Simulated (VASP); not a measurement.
Level of theory: r2SCAN meta-GGA, VASP's PBE PAW potentials (set 64) (plane waves; VASP).

Input for VASP

### KPOINTS
```
Automatic mesh
0
Gamma
8 8 1
```

### INCAR
```
NELMIN = 4
EDIFF = 1E-6   # SCF stop (eV)
DIPOL = 0.5 0.5 0.5
SYSTEM = Pb(100) slab
ISMEAR = 1   # Methfessel-Paxton
LMIXTAU = .TRUE.
PREC = Normal
LVHAR = .TRUE.
ENCUT = 400
ALGO = Normal   # blocked Davidson
NELM = 100   # most electronic steps
LMAXMIX = 4
LASPH = .TRUE.
LDIPOL = .TRUE.
SIGMA = 0.1   # width (eV)
IDIPOL = 3
LCHARG = .FALSE.
LORBIT = 11   # lm-projected
METAGGA = R2SCAN
LREAL = .FALSE.
LWAVE = .FALSE.
```

File POSCAR:
```
Pb(100) slab
3.5283120
  1.0000000848   0.0000000000   0.0000000000
  0.0000000000   1.0000000848   0.0000000000
  0.0000000000   0.0000000000   7.1139224910
Pb
4
Cart
  0.0000000000   0.5000000424   2.4794852154
  0.5000000424   0.0000000000   3.1370662488
  0.0000000000   0.5000000424   3.9768562422
  0.5000000424   0.0000000000   4.6344372756
```

POTCAR, in this order: Pb_d (PBE.64 set). Program: vasp_std. Read from the step before: WAVECAR.

The resulting files:

OSZICAR:
```
       N       E                     dE             d eps       ncg     rms          rms(c)
DAV:   1    -0.224657739307E+03   -0.22466E+03   -0.33807E-05   916   0.884E-02    0.214E-03
DAV:   2    -0.224657730889E+03    0.84185E-05   -0.12169E-05   802   0.748E-02    0.536E-04
DAV:   3    -0.224657733946E+03   -0.30569E-05   -0.17500E-06   647   0.177E-02    0.867E-04
DAV:   4    -0.224657748397E+03   -0.14451E-04   -0.64617E-07   637   0.103E-02    0.532E-04
DAV:   5    -0.224657742513E+03    0.58834E-05   -0.23943E-07   601   0.747E-03    0.740E-04
DAV:   6    -0.224657738336E+03    0.41771E-05   -0.66085E-07   606   0.105E-02    0.115E-03
DAV:   7    -0.224657726987E+03    0.11350E-04   -0.25069E-06   739   0.334E-02    0.337E-03
DAV:   8    -0.224657720702E+03    0.62842E-05   -0.11196E-06   638   0.168E-02    0.430E-03
DAV:   9    -0.224657727223E+03   -0.65205E-05   -0.47667E-07   589   0.155E-02    0.331E-03
DAV:  10    -0.224657733518E+03   -0.62947E-05   -0.11856E-06   626   0.365E-02    0.883E-04
DAV:  11    -0.224657733752E+03   -0.23410E-06   -0.87924E-07   614   0.226E-02
   1 F= -.22465773E+03 E0= -.22465782E+03  d E =0.245851E-03
```

OUTCAR:
```
------------------------ aborting loop because EDIFF is reached ----------------------------------------
  FORCE on cell =-STRESS in cart. coord.  units (eV):
  Direction    XX          YY          ZZ          XY          YZ          ZX
  --------------------------------------------------------------------------------------
  Total       -1.8849623     -1.8849623     -0.0108108      0.0000000      0.0000000     -0.0000000
  in kB       -9.6650275     -9.6650275     -0.0554318      0.0000000      0.0000000     -0.0000000
  external PRESSURE =      -6.4618289 kB  Pullay stress =       0.0000000 kB
  volume of cell :      312.47
      direct lattice vectors                 reciprocal lattice vectors
     3.528312299  0.000000000  0.000000000     0.283421623  0.000000000  0.000000000
     0.000000000  3.528312299  0.000000000     0.000000000  0.283421623  0.000000000
     0.000000000  0.000000000 25.100138092     0.000000000  0.000000000  0.039840418
 POSITION                                       TOTAL-FORCE (eV/Angst)
 -----------------------------------------------------------------------------------
      0.00000      1.76416      8.74840        -0.000000     -0.000000      0.016742
      1.76416      0.00000     11.06855         0.000000      0.000000     -0.036501
      0.00000      1.76416     14.03159         0.000000      0.000000      0.036501
      1.76416      0.00000     16.35174         0.000000      0.000000     -0.016742
 -----------------------------------------------------------------------------------
    total drift:                                0.000000      0.000000      0.000000
  FREE ENERGIE OF THE ION-ELECTRON SYSTEM (eV)
  ---------------------------------------------------
  free  energy   TOTEN  =      -224.6577337517 eV

  energy  without entropy=     -224.6579796024  energy(sigma->0) =     -224.65781570

 total charge

# of ion       s       p       d       tot
------------------------------------------
    1        1.377   0.752   9.791  11.919
    2        1.390   0.747   9.794  11.931
    3        1.390   0.747   9.794  11.931
    4        1.377   0.752   9.791  11.919
--------------------------------------------------
tot          5.534   2.997  39.168  47.699
```
(Selected blocks of OUTCAR.)

This is a single-point run at fixed geometry, and its electronic steps converged. The slab is not fully relaxed: forces of up to 0.037 eV/Å remain.

The cell is a thin slab with vacuum, built from Pb (fcc): (100) face. Its four layers have moved into two pairs, with a middle spacing much wider than the outer two, so it is far from a cut of bulk Pb and no model of a thick crystal's surface. Spin–orbit coupling, which is strong in Pb, is left out.
